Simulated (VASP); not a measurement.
# NbIBr in VASP: a series of runs

The runs below take NbIBr through single point, with PBE+U.

Program: VASP 6.6.1. These are calculated values, not measurements. Logs are shortened: lines on timing, memory, paths and dates and some standing lists are left out, and cuts for length are marked.

### Step 1. The cell of the first run

The cell holds a slab with vacuum, 3 atoms: a = 3.593 Å, b = 3.593 Å, c = 16.800 Å, α = 90.00°, β = 90.00°, γ = 120.00°.

### Step 2. Single point, PBE+U, collinear spin

File INCAR:

```
SYSTEM = NbIBr
PREC     = Accurate       ! precision mode
ENCUT    = 520            ! plane-wave cutoff, eV
EDIFF    = 1E-7           ! SCF threshold, eV
ISMEAR   = -1             ! smearing method
SIGMA    = 0.05           ! smearing width, eV
LREAL    = .False.        ! projectors in reciprocal space
LASPH    = .True.         ! aspherical terms in the spheres
NELM     = 150            ! most SCF steps
ALGO     = Normal         ! electronic algorithm
ISIF     = 2              ! what is computed and relaxed
LWAVE    = .False.        ! write WAVECAR
LCHARG   = .False.        ! write CHGCAR
ISPIN    = 2              ! spin polarisation
MAGMOM   = 1 0 0          ! initial moments
LORBIT   = 11             ! projections on sites
LMAXMIX  = 4              ! l up to which the mixer works
LDAU     = .True.         ! DFT+U
LDAUTYPE = 2            
LDAUL    = 2 -1 -1        ! shell
LDAUU    = 1.5 0 0        ! U, eV
LDAUJ    = 0 0 0        
LDAUPRINT= 1            
GGA      = PE             ! functional
NBANDS   = 24             ! bands
```

File KPOINTS:

```
regular mesh
0
Gamma
  8 8 1
  0 0 0
```

File POSCAR:

```
NbIBr
1.0
    3.5934197943      0.0000000000      0.0000000000
   -1.7967098972      3.1119928284      0.0000000000
    0.0000000000      0.0000000000     16.8000000000
Nb Br I
1 1 1
Direct
    0.0000000000      0.0000000000      0.5039896001
    0.3333333333      0.6666666667      0.6104870661
    0.3333333333      0.6666666667      0.3855233240
```

Potentials or basis: VASP PAW PBE potentials, release 64 (Nb_sv, Br, I).

The run is started by

```sh
cat potpaw_PBE.64/Nb_sv/POTCAR potpaw_PBE.64/Br/POTCAR potpaw_PBE.64/I/POTCAR > POTCAR
mpirun -np 1 vasp_std > vasp.out
```

OUTCAR:

```text
SYSTEM = NbIBr
   PREC = Accurate
   ENCUT = 520
   EDIFF = 1E-7
   ISMEAR = -1
   LREAL = .False.
   LASPH = .True.
   NELM = 150
   ISIF = 2
   ISPIN = 2
   LORBIT = 11
   GGA = PE

 ion  position               nearest neighbor table
   1  0.000  0.000  0.504-   2 2.74   2 2.74   2 2.74   3 2.87   3 2.87   3 2.87
   2  0.333  0.667  0.610-   1 2.74   1 2.74   1 2.74
   3  0.333  0.667  0.386-   1 2.87   1 2.87   1 2.87

  LATTYP: Found a hexagonal cell.
 ALAT       =     3.5934197943
 C/A-ratio  =     4.6752121827

  Lattice vectors:

 A1 = (   3.5934197943,   0.0000000000,   0.0000000000)
 A2 = (  -1.7967098972,   3.1119928284,   0.0000000000)
 A3 = (   0.0000000000,   0.0000000000,  16.8000000000)

Analysis of symmetry for initial positions (statically):
=====================================================================
 Subroutine PRICEL returns:
 Original cell was already a primitive cell.

 Routine SETGRP: Setting up the symmetry group for a
 hexagonal supercell.

 Subroutine GETGRP returns: Found  6 space group operations
 (whereof  6 operations were pure point group operations)
 out of a pool of 24 trial point group operations.

The static configuration has the point symmetry C_3v.

Analysis of symmetry for dynamics (positions and initial velocities):
=====================================================================
 Subroutine PRICEL returns:
 Original cell was already a primitive cell.

 Routine SETGRP: Setting up the symmetry group for a
 hexagonal supercell.

 Subroutine GETGRP returns: Found  6 space group operations
 (whereof  6 operations were pure point group operations)
 out of a pool of 24 trial point group operations.

The dynamic configuration has the point symmetry C_3v.

Analysis of structural, dynamic, and magnetic symmetry:
=====================================================================
 Subroutine PRICEL returns:
 Original cell was already a primitive cell.

 Routine SETGRP: Setting up the symmetry group for a
 hexagonal supercell.

 Subroutine GETGRP returns: Found  6 space group operations
 (whereof  6 operations were pure point group operations)
 out of a pool of 24 trial point group operations.

The overall configuration has the point symmetry C_3v.

 Subroutine INISYM returns: Found  6 space group operations
 (whereof  6 operations are pure point group operations),
 and found     1 'primitive' translations

----------------------------------------------------------------------------------------

                                     Primitive cell

  volume of cell :     187.8693

  direct lattice vectors                    reciprocal lattice vectors
     3.593419794  0.000000000  0.000000000     0.278286439  0.160668751  0.000000000
    -1.796709897  3.111992828  0.000000000     0.000000000  0.321337501  0.000000000
     0.000000000  0.000000000 16.800000000     0.000000000  0.000000000  0.059523810

  length of vectors
     3.593419794  3.593419794 16.800000000     0.321337501  0.321337501  0.059523810

  position of ions in fractional coordinates (direct lattice)
     0.000000000  0.000000000  0.503989600
     0.333333333  0.666666667  0.610487066
     0.333333333  0.666666667  0.385523324

  ion indices of the primitive-cell ions
   primitive index   ion index
                 1           1
                 2           2
                 3           3

----------------------------------------------------------------------------------------
[... 63 lines left out ...]
   POTIM  = 0.5000    time-step for ionic-motion
   TEBEG  =    0.0;   TEEND  =   0.0 temperature during run
   PSTRESS=    0.0 pullay stress
   NELECT =      27.0000    total number of electrons
   NUPDOWN=      -1.0000    fix difference up-down
   EMIN   =  10.00;   EMAX   =-10.00  energy-range for DOS
   EFERMI =   0.00;   METHOD = LEGACY
   ISMEAR =    -1;   SIGMA  =   0.05  broadening in eV -4-tet -1-fermi 0-gaus
   EFERMI_NEDOS =   21; number of points for ismear=-14 and -15
   IALGO  =     38    algorithm
   IMIX   =      4    mixing-type and parameters
     AMIX     =   0.40;   BMIX     =  1.00
     AMIX_MAG =   1.60;   BMIX_MAG =  1.00
  volume/ion in A,a.u.               =      62.62       422.60
  Fermi-wavevector in a.u.,A,eV,Ry     =   0.857520  1.620477 10.004910  0.735340
  Thomas-Fermi vector in A             =   1.974586
   LORBIT       =     11    0 simple, 1 ext, 2 COOP (PROOUT), +10 PAW based schemes
 LDA+U is selected, type is set to LDAUTYPE =  2
   angular momentum for each species LDAUL =     2   -1   -1
   U (eV)           for each species LDAUU =   1.5  0.0  0.0
   J (eV)           for each species LDAUJ =   0.0  0.0  0.0
   GGA     = PE    functional components
   LHFCALC =     F    Hartree Fock is set to
   AEXX    =    0.0000 exact exchange contribution
   IVDW    =     0    specifies the selected vdW correction
   LEPSILON=     F    determine dielectric tensor
   LRPA    =     F    only Hartree local field effects (RPA)
 spin polarized calculation
  energy-cutoff  :      520.00
  volume of cell :      187.87
 maximum number of plane-waves:      5091
 NGX is ok and might be reduce to    28
   NGX = 13   NGY = 13   NGZ = 63

atom =   1  type =  1  l = 2

 onsite density matrix

spin component  1

  0.3594  0.0000  0.0000  0.0077  0.0000
  0.0000  0.1346  0.0000 -0.0000  0.0077
  0.0000  0.0000  0.5626  0.0000  0.0000
  0.0077 -0.0000  0.0000  0.1346 -0.0000
  0.0000  0.0077  0.0000 -0.0000  0.3594

spin component  2

  0.1916  0.0000  0.0000  0.0065  0.0000
  0.0000  0.1180  0.0000 -0.0000  0.0065
  0.0000  0.0000  0.2326  0.0000  0.0000
  0.0065 -0.0000  0.0000  0.1180 -0.0000
  0.0000  0.0065  0.0000 -0.0000  0.1916

 occupancies and eigenvectors

  o =  0.1174  v =  0.0000  0.0000  0.0000  0.0000  0.0000 -0.0830  0.2906  0.0000  0.9529 -0.0253      0.0000  0.0000  0.0000  0.0000  0.0000  0.0000  0.0000  0.0000  0.0000  0.0000
  o =  0.1174  v =  0.0000  0.0000  0.0000  0.0000  0.0000 -0.0253 -0.9529 -0.0000  0.2906  0.0830      0.0000  0.0000  0.0000  0.0000  0.0000  0.0000  0.0000  0.0000  0.0000  0.0000
  o =  0.1344  v = -0.0326  0.2915  0.0000  0.9560 -0.0099  0.0000  0.0000  0.0000  0.0000  0.0000      0.0000  0.0000  0.0000  0.0000  0.0000  0.0000  0.0000  0.0000  0.0000  0.0000
  o =  0.1344  v =  0.0099  0.9560  0.0000 -0.2915 -0.0326  0.0000  0.0000  0.0000  0.0000  0.0000      0.0000  0.0000  0.0000  0.0000  0.0000  0.0000  0.0000  0.0000  0.0000  0.0000
  o =  0.1921  v =  0.0000  0.0000  0.0000  0.0000  0.0000  0.9530  0.0253 -0.0000  0.0830  0.2904      0.0000  0.0000  0.0000  0.0000  0.0000  0.0000  0.0000  0.0000  0.0000  0.0000
  o =  0.1921  v =  0.0000  0.0000  0.0000  0.0000  0.0000  0.2904 -0.0830  0.0000  0.0253 -0.9530      0.0000  0.0000  0.0000  0.0000  0.0000  0.0000  0.0000  0.0000  0.0000  0.0000
  o =  0.2326  v =  0.0000  0.0000  0.0000  0.0000  0.0000  0.0000  0.0000  1.0000  0.0000  0.0000      0.0000  0.0000  0.0000  0.0000  0.0000  0.0000  0.0000  0.0000  0.0000  0.0000
  o =  0.3597  v =  0.9561  0.0099 -0.0000  0.0326  0.2912  0.0000  0.0000  0.0000  0.0000  0.0000      0.0000  0.0000  0.0000  0.0000  0.0000  0.0000  0.0000  0.0000  0.0000  0.0000
  o =  0.3597  v = -0.2912  0.0326 -0.0000 -0.0099  0.9561  0.0000  0.0000  0.0000  0.0000  0.0000      0.0000  0.0000  0.0000  0.0000  0.0000  0.0000  0.0000  0.0000  0.0000  0.0000
  o =  0.5626  v =  0.0000  0.0000  1.0000  0.0000  0.0000  0.0000  0.0000  0.0000  0.0000  0.0000      0.0000  0.0000  0.0000  0.0000  0.0000  0.0000  0.0000  0.0000  0.0000  0.0000

 number of electron      27.0000003 magnetization       0.9610449

 Free energy of the ion-electron system (eV)
  ---------------------------------------------------
  ext. energy  EPLUGINS =         0.00000000
  ---------------------------------------------------
  free energy    TOTEN  =       -12.93794600 eV

  energy without entropy =      -12.91677750  energy(sigma->0) =      -12.92736175

 E-fermi :   1.3378     XC(G=0):  -4.7513

 val. band max:        1.2740569526   @ k =   0.3750  -0.0000   0.0000
 cond. band min:       1.3484165735   @ k =   0.3750   0.1250   0.0000
 fundamental gap:      0.0743596209
 Fermi energy:         1.3377764025

 spin component 1

 k-point     1 :       0.0000    0.0000    0.0000
  band No.  band energies     occupation
      1     -55.3831      1.00000
      2     -31.5849      1.00000
      3     -31.3504      1.00000
      4     -31.3504      1.00000
      5     -16.2099      1.00000
      6     -14.2450      1.00000
[... 259 lines left out ...]
     23       8.3453      0.00000
     24       8.4822      0.00000
 Fermi energy:         1.3377764025

 spin component 2

 k-point     1 :       0.0000    0.0000    0.0000
  band No.  band energies     occupation
      1     -54.9164      1.00000
      2     -31.0614      1.00000
      3     -30.8192      1.00000
      4     -30.8192      1.00000
      5     -16.1713      1.00000
      6     -14.2039      1.00000
[... 259 lines left out ...]
     23       8.4548      0.00000
     24       8.5671      0.00000

------------------------ aborting loop because EDIFF is reached ----------------------------------------

  FORCE on cell =-STRESS in cart. coord.  units (eV):
  Direction    XX          YY          ZZ          XY          YZ          ZX
  --------------------------------------------------------------------------------------
  -------------------------------------------------------------------------------------
  Total       -0.1994221     -0.1994221      0.0950115      0.0000000      0.0000000      0.0000000
  in kB       -1.7007010     -1.7007010      0.8102720      0.0000000      0.0000000      0.0000000
  external PRESSURE =      -0.8637100 kB  Pullay stress =       0.0000000 kB

 VOLUME and BASIS-vectors are now :
 -----------------------------------------------------------------------------
  energy-cutoff  :      520.00
  volume of cell :      187.87
      direct lattice vectors                 reciprocal lattice vectors
     3.593419794  0.000000000  0.000000000     0.278286439  0.160668751  0.000000000
    -1.796709897  3.111992828  0.000000000     0.000000000  0.321337501  0.000000000
     0.000000000  0.000000000 16.800000000     0.000000000  0.000000000  0.059523810

 POSITION                                       TOTAL-FORCE (eV/Angst)
 -----------------------------------------------------------------------------------
      0.00000      0.00000      8.46703         0.000000      0.000000     -0.019821
     -0.00000      2.07466     10.25618         0.000000     -0.000000      0.040113
     -0.00000      2.07466      6.47679        -0.000000      0.000000     -0.020292
 -----------------------------------------------------------------------------------
    total drift:                                0.000000     -0.000000     -0.000558

  FREE ENERGIE OF THE ION-ELECTRON SYSTEM (eV)
  ---------------------------------------------------
  free  energy   TOTEN  =       -12.9379460009 eV

  energy  without entropy=      -12.9167775035  energy(sigma->0) =      -12.92736175

 total charge

# of ion       s       p       d       tot
------------------------------------------
    1        2.110   5.968   2.373  10.451
    2        1.611   3.229   0.040   4.880
    3        1.514   2.768   0.056   4.338
--------------------------------------------------
tot          5.235  11.965   2.468  19.669

 magnetization (x)

# of ion       s       p       d       tot
------------------------------------------
    1        0.005   0.004   0.691   0.700
    2        0.002   0.023   0.005   0.029
    3        0.003   0.018   0.008   0.028
--------------------------------------------------
tot          0.009   0.045   0.704   0.757
```

It took 2.2 min on 1 thread of Intel Xeon 6975P-C (Granite Rapids), shared host; peak memory 0.41 GiB.

What came out:

| Property | Result |
| --- | --- |
| Free energy | -12.9379 eV |
| Largest force | 0.040 eV/Å |
| Band gap on the k mesh | zero (filled and empty bands overlap) |
| Net moment | 0.96 μB per cell |
| Site moments | Nb +0.70; Br +0.03; I +0.03 μB |
| Valence electrons inside the program's atomic spheres | Nb 10.45; Br 4.88; I 4.34 |

Forces in eV/Å, atoms in the order of the input:
```
Nb   0.000  0.000 -0.020
Br   0.000  0.000  0.040
I    0.000  0.000 -0.020
```

Eigenvalues of the final occupation matrices:
```tsv
site	spin	trace	eigenvalues
site 1 d	1	1.55	0.13 0.13 0.36 0.36 0.56
site 1 d	2	0.85	0.12 0.12 0.19 0.19 0.23
```

Caveat: there is no dipole correction, which matters where the two faces differ; spin-orbit coupling is left out, which moves the levels of the heavy elements.

(Part 1 of 2 ends here.)

The gap in the log of VASP goes by the Fermi energy; the results here count the filled bands.